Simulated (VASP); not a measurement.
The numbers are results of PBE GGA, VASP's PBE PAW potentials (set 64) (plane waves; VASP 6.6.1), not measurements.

A VASP calculation is set up with these files.

File POSCAR:
```
Fe
1
   -1.4206770000     1.4008470000     1.4736410000
    1.4206770000    -1.4008470000     1.4736410000
    1.4206770000     1.4008470000    -1.4736410000
Fe
1
Direct
  0.0000000000   0.0000000000   0.0000000000
```

### KPOINTS
```
Automatic mesh
0
Gamma
16 16 16
0 0 0
```

INCAR:
```
! general
SYSTEM =Fe
PREC   =Accurate
ENCUT  =400   ! plane-wave cut-off (eV)
LREAL  =.False.
LASPH  =.False.

! electronic loop
EDIFF  =1E-6
NELM   =100   ! most electronic steps
ALGO   =Normal   ! blocked Davidson
LMAXMIX=4   ! l cut-off of mixed one-centre charges

! smearing
ISMEAR =1   ! Methfessel-Paxton
SIGMA  =0.1

! functional
GGA    =PE

! spin
ISPIN  =2   ! spin-polarised
MAGMOM =2.5

! ions
ISIF   =2

! output
LWAVE  =.False.
LCHARG =.False.
LORBIT =10
```

POTCAR, in this order: Fe (PBE.64 set). Program: vasp_std.

What VASP printed:

File OSZICAR:
```
       N       E                     dE             d eps       ncg     rms          rms(c)
DAV:   1     0.116898749865E+02    0.11690E+02   -0.35096E+03 23710   0.876E+02
DAV:   2    -0.900428030359E+01   -0.20694E+02   -0.19300E+02 22554   0.115E+02
DAV:   3    -0.923874332025E+01   -0.23446E+00   -0.23335E+00 25042   0.167E+01
DAV:   4    -0.923985497952E+01   -0.11117E-02   -0.11116E-02 24789   0.108E+00
DAV:   5    -0.923986570597E+01   -0.10726E-04   -0.10726E-04 24346   0.949E-02    0.110E+01
DAV:   6    -0.831243545080E+01    0.92743E+00   -0.13830E+01 23673   0.585E+01    0.595E+00
DAV:   7    -0.823357778756E+01    0.78858E-01   -0.98373E-01 23637   0.150E+01    0.334E+00
DAV:   8    -0.823045191040E+01    0.31259E-02   -0.10597E-02 27809   0.825E-01    0.150E+00
DAV:   9    -0.822340130276E+01    0.70506E-02   -0.10935E-02 28160   0.846E-01    0.421E-01
DAV:  10    -0.822403159773E+01   -0.63029E-03   -0.23861E-03 24726   0.528E-01    0.139E-01
DAV:  11    -0.822400974207E+01    0.21856E-04   -0.33430E-04 24161   0.253E-01    0.458E-02
DAV:  12    -0.822401602491E+01   -0.62828E-05   -0.73747E-06 23574   0.420E-02    0.156E-02
DAV:  13    -0.822401750016E+01   -0.14752E-05   -0.30849E-06 17266   0.175E-02    0.797E-03
DAV:  14    -0.822401669065E+01    0.80950E-06   -0.65661E-07 11285   0.955E-03
   1 F= -.82240167E+01 E0= -.82240066E+01  d E =-.302174E-04  mag=     2.2821
```

OUTCAR:
```
------------------------ aborting loop because EDIFF is reached ----------------------------------------
  FORCE on cell =-STRESS in cart. coord.  units (eV):
  Direction    XX          YY          ZZ          XY          YZ          ZX
  --------------------------------------------------------------------------------------
  Total       -0.3694545     -0.2017210     -0.6339758      0.0000000      0.0000000      0.0000000
  in kB      -50.4584426    -27.5501477    -86.5855759      0.0000000      0.0000000      0.0000000
  external PRESSURE =     -54.8647220 kB  Pullay stress =       0.0000000 kB
  volume of cell :       11.73
      direct lattice vectors                 reciprocal lattice vectors
    -1.420677000  1.400847000  1.473641000     0.000000000  0.356926916  0.339295663
     1.420677000 -1.400847000  1.473641000     0.351944883  0.000000000  0.339295663
     1.420677000  1.400847000 -1.473641000     0.351944883  0.356926916  0.000000000
 POSITION                                       TOTAL-FORCE (eV/Angst)
 -----------------------------------------------------------------------------------
      0.00000      0.00000      0.00000        -0.000000      0.000000     -0.000000
 -----------------------------------------------------------------------------------
    total drift:                                0.000000      0.000000     -0.000000
  FREE ENERGIE OF THE ION-ELECTRON SYSTEM (eV)
  ---------------------------------------------------
  free  energy   TOTEN  =        -8.2240166907 eV

  energy  without entropy=       -8.2239864732  energy(sigma->0) =       -8.22400662

 total charge

# of ion       s       p       d       tot
------------------------------------------
    1        0.474   0.512   6.217   7.204

 magnetization (x)

# of ion       s       p       d       tot
------------------------------------------
    1       -0.014  -0.054   2.352   2.284
```
(Selected blocks of OUTCAR.)

The crystal is ferromagnetic bcc Fe with its cell strained to body-centred orthorhombic (Immm). The cell was not relaxed, so the stress is large and differs by direction, while the force on the single atom is zero by symmetry. The run is one of a series of settings (LASPH = .FALSE. against the base run), some of them coarse on purpose.
